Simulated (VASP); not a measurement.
# H2CO in VASP: notebook, part 2 of 2

VASP 6.6.1. The steps go on from the part before.

### 4 Single point, PBE+D3(BJ)

The input, INCAR:

```
PREC = Accurate
ENCUT = 520
EDIFF = 1E-7
ISMEAR = -1
SIGMA = 0.02
LREAL = Auto
LASPH = True
NELM = 80
ALGO = Normal
ISIF = 2
LWAVE = False
LCHARG = True
GGA = PE
IVDW = 12
LELF = True
LVHAR = True
NBANDS = 86
```

The input, KPOINTS:

```
Automatic mesh
0
Gamma
  1 1 1
```

The input, POSCAR:

```
H2CO
1.0
    7.8729940000      0.0000000000      0.0000000000
    0.0000000000      7.8729940000      0.0000000000
    0.0000000000      0.0000000000      7.8729940000
O C H
10 10 20
Direct
    0.4407217889      0.4045347932      0.5007243750
    0.0812397418      0.7300018265      0.6974602038
    0.3535630791      0.6727427965      0.1631653727
    0.6412173056      0.9380294206      0.3572973636
    0.0629366668      0.0480884401      0.2524325562
    0.5209962055      0.5927859211      0.8481652596
    0.4224314155      0.2425506739      1.0428053165
    0.8769725977      0.5279440071      0.4562686063
    0.8699485863      0.4299253880     -0.0140988295
    0.4221900842      0.0541090213      0.6475554281
    0.5090312529      0.3682588860      0.3688177585
   -0.0007748005      0.8515947046      0.6607143356
    0.2449131804      0.6645375317      0.0542995460
    0.6940053555      0.8558116518      0.2389815107
    0.1838055510      0.0979424092      0.3242603767
    0.6163474785      0.6440878781      0.7384484225
    0.3122700208      0.2375716278      0.9329233580
    1.0258994228      0.4852918724      0.4550873530
    0.7799955138      0.3430334127      0.0744443600
    0.5734413109      0.0343452567      0.6690974234
    0.4685511001      0.2572972874      0.2762862515
    0.6125623873      0.4704944523      0.3217073454
    0.0086244191      0.9584282676      0.7585297283
   -0.0506033664      0.8701264093      0.5326436169
    0.0991617674      0.6883912270      0.0686524085
    0.2881495909      0.6507435418     -0.0979043043
    0.6731492492      0.9097809550      0.1209196908
    0.7668112030      0.7459932016      0.2615269363
    0.2794108569     -0.0338117875      0.3637116960
    0.2159407209      0.2218596890      0.3639149223
    0.5615906731      0.6701897652      0.6044968407
    0.7571198454      0.6561163390      0.7532966493
    0.2551507089      0.3272960706      0.8443166602
    0.2604218929      0.1078242915      0.8914905816
    1.0791955386      0.3833230408      0.3690717915
    1.1043448020      0.5644739473      0.5437575591
    0.6809099562      0.2690336103      0.0112663619
    0.8313482774      0.2883528172      0.1985775678
    0.6439989666     -0.0608917014      0.7644486964
    0.6747115519      0.0952115548      0.5942212073
```

Command:

```console
$ cat potpaw_PBE.64/O/POTCAR potpaw_PBE.64/C/POTCAR potpaw_PBE.64/H/POTCAR > POTCAR
$ mpirun -np 1 vasp_gam > vasp.out
```

Wall time 95 s (1 thread of Intel Xeon Platinum 8259CL at 2.50GHz (Skylake/Cascade Lake), shared host); peak memory 0.45 GiB.

The run converged. Its results:

- Free energy: -220.8809 eV
- Pressure: 1.2 GPa
- Largest force: 7.150 eV/Å
- Band gap on the k mesh: 2.06 eV, direct
- Dispersion energy per atom: -0.047 eV

Forces in eV/Å, atoms in the order of the input:
```
O   -0.786 -0.435  0.921
O    1.045 -2.073  0.822
O   -0.481 -0.106  0.611
O   -0.583  0.620  1.457
O   -3.859  0.152 -2.177
O    0.627 -0.138  0.261
O   -0.827  0.814 -0.787
O   -0.747 -0.480 -0.485
O    0.805  1.572 -0.425
O    0.483 -0.265  0.447
C    1.031  1.201 -2.089
C    0.637  2.597  0.729
C   -0.293  0.682 -3.337
C   -0.083  0.714  1.247
C    4.358 -5.335  1.915
C   -0.632 -0.060 -1.726
C   -0.317 -2.976 -0.600
C    0.502  0.773  0.274
C    1.391 -2.502  0.237
C    1.188 -1.039  0.533
H    0.721  1.126  1.429
H   -1.029 -1.786  0.076
H   -0.901  0.009 -0.716
H   -0.729  0.183 -0.336
H    1.210 -0.395  0.483
H   -0.927 -0.012  2.755
H   -0.243  0.361 -2.872
H    0.932 -1.800 -0.108
H   -0.821  3.072 -0.263
H    0.506  1.599  0.439
H    0.672  0.003  0.997
H   -0.227 -0.020  0.241
H    0.408  1.614  0.343
H    0.167  0.453  0.695
H   -0.456  0.511  0.295
H    0.594 -1.000 -0.588
H   -1.005  0.161  0.278
H   -0.698  0.760 -0.179
H   -1.425  0.812 -0.546
H   -0.207  0.637 -0.249
```

Stress tensor (GPa, compression positive):
```
 1.25  0.21 -0.37
 0.21  0.93  0.16
-0.37  0.16  1.33
```

Levels at points of the mesh, in eV from the valence-band top:
| k point | band 58 | band 59 | band 60 | band 61 | band 62 | band 63 |
| --- | --- | --- | --- | --- | --- | --- |
| (0.00, 0.00, 0.00) | -0.59 | -0.36 | 0.00 | 2.06 | 2.29 | 2.48 |

Caveat: the standard files for N, O and F lose accuracy on very short bonds.

### 5 Single point, PBE+D3(BJ)

The input, INCAR:

```
SYSTEM = H2CO
ALGO = Normal
EDIFF = 1E-7
ENCUT = 520
GGA = PE
ISIF = 2
ISMEAR = -1
IVDW = 12
LASPH = .True.
LCHARG = .False.
LREAL = Auto
LWAVE = .False.
NBANDS = 86
NELM = 80
PREC = Accurate
SIGMA = 0.02
```

The input, KPOINTS:

```
k-points
0
Gamma
  1 1 1
  0 0 0
```

The input, POSCAR:

```
H2CO
1.0
    7.8729940000      0.0000000000      0.0000000000
    0.0000000000      7.8729940000      0.0000000000
    0.0000000000      0.0000000000      7.8729940000
O C H
10 10 20
Direct
    0.4716376006      0.3703800613      0.4793093961
    0.0599009729      0.7553797196      0.6926843841
    0.4006607905      0.6720696091      0.0819510341
    0.6459931254      0.9136041511      0.3354124238
    0.0607900882      0.0514162719      0.2397690129
    0.5302938120      0.5556208985      0.8055004233
    0.4527248465      0.1832466785      0.9969777698
    0.8982351568      0.5234857286      0.4849743312
    0.8071135327      0.4595964382     -0.0077861103
    0.4047507213      0.0406452742      0.6649820894
    0.4848092098      0.3597614834      0.3300650299
   -0.0507430845      0.8422208883      0.6339773662
    0.2640545642      0.6417253716      0.0319700485
    0.7052717175      0.8201962303      0.2240316708
    0.2088786045      0.0683475689      0.2887211650
    0.5770231757      0.6422461391      0.6924811577
    0.3252384036      0.2177189516      0.9237654697
    1.0372800995      0.5014102640      0.4024136180
    0.7852666978      0.3415473199      0.0881240352
    0.5496765271      0.0517973213      0.7058178883
    0.5412045278      0.2536519144      0.2888227782
    0.4956564174      0.4550238448      0.2319066927
   -0.1133495085      0.9478986012      0.6948055594
   -0.0873492346      0.7987304449      0.5112159364
    0.1624286771      0.7268264144      0.0366823600
    0.2356536789      0.5096663353     -0.0109361191
    0.7179479624      0.8758421510      0.0864093126
    0.7524583405      0.6844410144      0.2392228420
    0.3170585422     -0.0035945664      0.3029724143
    0.2259496197      0.2209832752      0.3355521419
    0.5519882271      0.6455866726      0.5487874118
    0.7045985301      0.7279187562      0.6810115694
    0.3182143921      0.2297093075      0.7902076389
    0.2212881148      0.2491682326      1.0022870588
    1.0187102899      0.4134259470      0.2868667244
    1.1616927436      0.5464503085      0.4397437620
    0.7492194202      0.2012449139      0.0513781669
    0.7896741697      0.3896865665      0.2184175423
    0.6127275087     -0.0294043156      0.8012961778
    0.6256704883      0.1542996222      0.6587328785
```

Potentials or basis: VASP PAW PBE potentials, release 64 (O, C, H).

Command:

```console
$ cat potpaw_PBE.64/O/POTCAR potpaw_PBE.64/C/POTCAR potpaw_PBE.64/H/POTCAR > POTCAR
$ mpirun -np 1 vasp_gam > vasp.out
```

OUTCAR:

```text
SYSTEM = H2CO
   EDIFF = 1E-7
   ENCUT = 520
   GGA = PE
   ISIF = 2
   ISMEAR = -1
   IVDW = 12
   LASPH = .True.
   LREAL = Auto
   NELM = 80
   PREC = Accurate
 IVDW          = 12

 ion  position               nearest neighbor table
   1  0.472  0.370  0.479-  11 1.18
   2  0.060  0.755  0.693-  12 1.20
   3  0.401  0.672  0.082-  13 1.17
   4  0.646  0.914  0.335-  14 1.24
   5  0.061  0.051  0.240-  15 1.24
   6  0.530  0.556  0.806-  16 1.18
   7  0.453  0.183  0.997-  17 1.19
   8  0.898  0.523  0.485-  18 1.28
   9  0.807  0.460  0.992-  19 1.21
  10  0.405  0.041  0.665-  20 1.19
  11  0.485  0.360  0.330-  21 1.00  22 1.08   1 1.18
  12  0.949  0.842  0.634-  24 1.07  23 1.08   2 1.20
  13  0.264  0.642  0.032-  25 1.04  26 1.12   3 1.17
  14  0.705  0.820  0.224-  28 1.14  27 1.17   4 1.24
  15  0.209  0.068  0.289-  29 1.03   5 1.24  30 1.26
  16  0.577  0.642  0.692-  31 1.15   6 1.18  32 1.21
  17  0.325  0.218  0.924-  34 1.06  33 1.06   7 1.19
[... 21 lines left out ...]
  39  0.613  0.971  0.801-  20 1.10
  40  0.626  0.154  0.659-  20 1.07

[... 240 lines left out ...]
 fundamental gap:      1.9319074437
 Fermi energy:        -1.3423074178

 k-point     1 :       0.0000    0.0000    0.0000
  band No.  band energies     occupation
      1     -23.8191      2.00000
      2     -23.7920      2.00000
      3     -23.3718      2.00000
      4     -23.2991      2.00000
      5     -23.2224      2.00000
      6     -23.1802      2.00000
[... 64 lines left out ...]
     71       3.0486      0.00000
     72       3.8093      0.00000
 [bands above 72 left out]

------------------------ aborting loop because EDIFF is reached ----------------------------------------

 Edisp (eV)   -1.88902

 E8    (eV) :    -0.4427

  FORCE on cell =-STRESS in cart. coord.  units (eV):
  Direction    XX          YY          ZZ          XY          YZ          ZX
  --------------------------------------------------------------------------------------
  -------------------------------------------------------------------------------------
  Total      14.61467     5.69320    13.36531    -3.24677     0.89201     6.02073
  in kB      47.98218    18.69163    43.88032   -10.65965     2.92861    19.76697
  external pressure =       36.85 kB  Pullay stress =        0.00 kB

 VOLUME and BASIS-vectors are now :
 -----------------------------------------------------------------------------
  energy-cutoff  :      520.00
  volume of cell :      488.00
      direct lattice vectors                 reciprocal lattice vectors
     7.872994000  0.000000000  0.000000000     0.127016482  0.000000000  0.000000000
     0.000000000  7.872994000  0.000000000     0.000000000  0.127016482  0.000000000
     0.000000000  0.000000000  7.872994000     0.000000000  0.000000000  0.127016482

 POSITION                                       TOTAL-FORCE (eV/Angst)
 -----------------------------------------------------------------------------------
      3.71320      2.91600      3.77360        -1.475919      1.464641      3.848896
      0.47160      5.94710      5.45350         1.958255     -0.436700      1.971328
      3.15440      5.29120      0.64520         3.991497      1.557666      1.748625
      5.08590      7.19280      2.64070         0.611763     -1.348622     -0.647546
      0.47860      0.40480      1.88770         1.498046     -1.692988     -0.051162
      4.17500      4.37440      6.34170        -0.922671     -0.708419      0.985616
[... 32 lines left out ...]
      4.82400      7.64149      6.30860        -0.094573     -0.421735      0.127950
      4.92590      1.21480      5.18620         0.965741      0.945270     -0.630287
 -----------------------------------------------------------------------------------
    total drift:                               -0.018509      0.009302      0.000577

  FREE ENERGIE OF THE ION-ELECTRON SYSTEM (eV)
  ---------------------------------------------------
  free  energy   TOTEN  =      -219.9769512729 eV

  energy  without entropy=     -219.9769512729  energy(sigma->0) =     -219.97695127
```

Run time: 1.8 min. Hardware: 1 thread of Intel Xeon Platinum 8259CL at 2.50GHz (Skylake/Cascade Lake), shared host; peak memory 0.48 GiB.

Results:

```
Free energy                : -219.9770 eV
Pressure                   : 3.7 GPa
Largest force              : 7.576 eV/Å
Band gap on the k mesh     : 1.93 eV, direct
Dispersion energy per atom : -0.047 eV
```

Forces in eV/Å, atoms in the order of the input:
```
O   -1.476  1.465  3.849
O    1.958 -0.437  1.971
O    3.991  1.558  1.749
O    0.612 -1.349 -0.648
O    1.498 -1.693 -0.051
O   -0.923 -0.708  0.986
O    2.957 -1.200  1.052
O    3.551 -0.374 -1.986
O    0.430  0.040 -1.689
O   -2.638 -1.060 -1.157
C    1.419  1.168 -1.405
C   -0.227 -0.603 -0.732
C   -2.162 -2.746 -0.987
C   -0.273  1.486 -0.914
C   -4.048  6.372  0.632
C    3.581  1.925 -4.005
C   -1.200  1.076  0.136
C   -4.764 -1.396  0.747
C   -0.506 -0.540  0.105
C    2.093  0.063  1.116
H    1.240 -4.321 -1.920
H   -1.089  1.571 -0.318
H   -0.237  0.925  0.580
H   -1.134  0.569 -1.460
H   -1.872  1.655 -0.195
H   -0.353  0.001 -0.331
H   -0.060 -0.793  1.256
H   -0.400  0.793  0.232
H    1.919 -2.386 -0.029
H    0.612 -2.549 -0.557
H   -1.508 -0.578  1.095
H   -1.137 -0.646  1.658
H   -0.419  0.134 -1.544
H   -2.065  0.365  0.626
H    0.861  0.845  0.638
H    0.491  0.477  0.418
H    0.608  1.586  0.389
H   -0.203 -1.221  1.196
H   -0.095 -0.422  0.128
H    0.966  0.945 -0.630
```

Levels at points of the mesh, in eV from the valence-band top:
```tsv
k point	band 56	band 57	band 58	band 59	band 60	band 61	band 62	band 63	band 64	band 65
(0.00, 0.00, 0.00)	-0.64	-0.53	-0.43	-0.31	0.00	1.93	2.34	2.63	2.82	2.85
```

Caveat: the standard files for N, O and F lose accuracy on very short bonds. As with any semilocal functional, this PBE gap is likely too small.

### 6 Single point, PBE+D3(BJ)

The input, INCAR:

```
  PREC = Accurate
  ENCUT = 520
  EDIFF = 1E-7
  ISMEAR = -1
  SIGMA = 0.02
  LREAL = Auto
  LASPH = T
  NELM = 100
  ALGO = Normal
  ISIF = 2
  LWAVE = F
  LCHARG = F
  GGA = PE
  IVDW = 12
  NBANDS = 86
```

The input, KPOINTS:

```
regular mesh
0
Gamma
  1 1 1
```

The input, POSCAR:

```
H2CO
1.0
    7.8729940000      0.0000000000      0.0000000000
    0.0000000000      7.8729940000      0.0000000000
    0.0000000000      0.0000000000      7.8729940000
O C H
10 10 20
Direct
    0.5223806852      0.3801730320      0.4584659915
    0.0320970650      0.7432750489      0.6780520854
    0.4207039914      0.6730984426      0.0569033839
    0.6328977261      0.9260517663      0.3172109619
    0.0381811545      0.0708878986      0.2546807479
    0.5145183649      0.5437829624      0.7613240909
    0.4116985228      0.1167535502      0.9721333460
    0.9101366011      0.4555446124      0.4661123837
    0.7984891135      0.4674460567     -0.0063254208
    0.4413568714      0.0133367306      0.6596346955
    0.4858507450      0.3079768637      0.3337612095
   -0.0740379073      0.8468569899      0.6306495343
    0.2702783719      0.6600411483      0.0353486869
    0.6972950824      0.8270424187      0.2117745803
    0.1953132442      0.0751556523      0.2795251717
    0.5673826247      0.6486985764      0.6640040625
    0.3079514604      0.2164868918      0.9389439392
    1.0351970292      0.5209072940      0.3851774814
    0.7997973833      0.3500066176      0.0986155966
    0.5860413459      0.0668106695      0.6720950124
    0.5592535699      0.1928364228      0.2846185327
    0.3683986041      0.3408233259      0.2776580295
   -0.1310810093      0.8992385870      0.7418143593
   -0.0995936235      0.8802877279      0.4937892751
    0.1703926105      0.7378768484     -0.0469071868
    0.2032771777      0.5595203045      0.0932173961
    0.6746607453      0.8348158274      0.0721834667
    0.7422081104      0.7133753690      0.2797792047
    0.2952879172      0.0285533051      0.1666075193
    0.2814558223      0.0971168021      0.3848980451
    0.4874257493      0.7303955776      0.5906774475
    0.6999751302      0.6865875930      0.6706978311
    0.2065287996      0.1537280481      0.8408872152
    0.2966978001      0.3605108806      0.9688055141
    1.0450662099      0.5190782566      0.2404930069
    1.1302307610      0.5777217663      0.4739238973
    0.7924177257      0.2160296324      0.0431220956
    0.7938403103      0.3742540640      0.2433889826
    0.6484572451      0.0335831578      0.8056782464
    0.6511626962      0.1614760535      0.5883657475
```

Potentials or basis: VASP PAW PBE potentials, release 64 (O, C, H).

Command:

```console
$ cat potpaw_PBE.64/O/POTCAR potpaw_PBE.64/C/POTCAR potpaw_PBE.64/H/POTCAR > POTCAR
$ mpirun -np 1 vasp_gam > vasp.out
```

It took 1.8 min on 1 thread of Intel Xeon Platinum 8259CL at 2.50GHz (Skylake/Cascade Lake), shared host; peak memory 0.44 GiB.

It converged, with:

```yaml
Free_energy: -220.2130 eV
Pressure: 0.8 GPa
Largest_force: 6.650 eV/Å
Band_gap_on_the_k_mesh: 2.17 eV, direct
Dispersion_energy_per_atom: -0.047 eV
```

Forces in eV/Å, atoms in the order of the input:
```
O    1.535  2.216  3.448
O    0.858 -0.453 -0.889
O    0.881  0.748  0.053
O    0.572  0.174 -1.401
O    2.449  0.492  1.149
O   -0.575 -1.016  0.429
O    4.189 -1.863  2.414
O    2.441  1.243 -2.405
O    0.422 -0.647  1.185
O    0.135  0.144 -1.464
C    0.402 -3.080 -2.239
C    1.141 -0.887  0.241
C   -1.788  1.368 -1.576
C   -1.885  0.263  2.032
C    0.154 -2.321 -3.824
C    0.081  0.434  1.051
C   -4.908  1.949 -4.042
C   -2.481 -1.542  2.532
C   -0.734  0.490 -1.059
C    0.132 -0.096  2.724
H   -0.420  0.637 -0.030
H   -1.714  0.367 -1.610
H   -1.472  1.547  0.258
H   -0.064  0.015  0.649
H    1.802 -0.180  0.591
H   -0.903 -1.685  0.965
H    0.509  0.131  0.329
H    0.854 -0.577 -1.008
H   -2.092  0.536  1.847
H   -0.827  0.557  1.692
H   -0.872  0.387 -1.100
H    1.044  0.009 -0.321
H    0.430  1.730  1.215
H    0.372 -1.300  0.068
H   -0.201  0.006  1.027
H    0.240  0.124 -0.885
H    0.193  0.507  0.824
H    0.271 -0.407 -1.158
H   -0.003  0.502 -1.675
H   -0.167 -0.522 -0.037
```

Stress tensor (GPa, compression positive):
```
 1.03 -0.74  0.95
-0.74  1.28  0.57
 0.95  0.57  0.08
```

Levels at points of the mesh, in eV from the valence-band top:
```csv
k point,band 57,band 58,band 59,band 60,band 61,band 62,band 63,band 64
"(0.00, 0.00, 0.00)",-0.33,-0.16,-0.09,0.00,2.17,2.39,2.72,2.77
```

Caveat: the standard files for N, O and F lose accuracy on very short bonds.
